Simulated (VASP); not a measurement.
Here is the system:

```
CELL_PARAMETERS angstrom
      0.00000     2.30267     2.30267
      2.30267     0.00000     2.30267
      2.30267     2.30267     0.00000
ATOMIC_POSITIONS crystal
  Li 0.25000 0.25000 0.25000
  Li 0.75000 0.75000 0.75000
  O  0.00000 0.00000 0.00000
```

All values below come from revTPSS meta-GGA, VASP's PBE PAW potentials (set 64) (plane waves; VASP). Numerical set-up: 520 eV cut-off, 8×8×8 Γ-centred mesh, Gaussian smearing of 0.050 eV, potentials Li_sv O.

Give the energy at these volumes per atom, relative to the lowest: 7.57, 7.81, 8.06, 8.30, 8.54 Å³.

11.6, 3.5, 0.0, 0.6, 4.1 meV/atom. The plane-wave basis changes with volume at a fixed cut-off, which leaves small steps in these energies, so they are too coarse for a reliable B0′.

The compound is Li2O in the antifluorite structure. It was relaxed first.
